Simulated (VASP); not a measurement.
A run of VASP 6.6.1:

INCAR

```
  ALGO = Normal
  DIPOL = 0.5 0.5 0.294
  EDIFF = 1E-7
  ENCUT = 520
  GGA = PE
  IDIPOL = 3
  ISIF = 2
  ISMEAR = 0
  LASPH = True
  LCHARG = False
  LDIPOL = True
  LREAL = False
  LWAVE = False
  NBANDS = 15
  NELM = 100
  PREC = Accurate
  SIGMA = 0.1
```

Contents of KPOINTS:

```
k-points
0
Gamma
  6 6 1
```

The input POSCAR:

```
Be3Si2
1.0
    6.3640596610     -3.6742915584      0.0000000000
    0.0000000000      7.3485831169      0.0000000000
    0.0000000000      0.0000000000     23.8000000000
Be Si
3 2
Direct
    0.3333333333      0.1689764695      0.2941176471
   -0.1643568638      0.6666666667      0.2941176471
    0.8310235305      0.1643568638      0.2941176471
    0.0000000000      0.0000000000      0.2941176471
    0.6666666667      0.3333333333      0.2941176471
```

Potentials or basis: VASP PAW PBE potentials, release 64 (Be, Si).

The run is started by

```sh
$ cat potpaw_PBE.64/Be/POTCAR potpaw_PBE.64/Si/POTCAR > POTCAR
$ mpirun -np 1 vasp_std > vasp.out
```

Hardware: 1 thread of Intel(R) Xeon(R) 6975P-C (Granite Rapids), on a shared host.

**Question.** How long does it take, and how much memory?

**Answer.** Wall time 3.1 min on 1 thread of Intel(R) Xeon(R) 6975P-C (Granite Rapids), on a shared host, peak memory 0.99 GiB. Counts: scf iterations 22, k points 7.
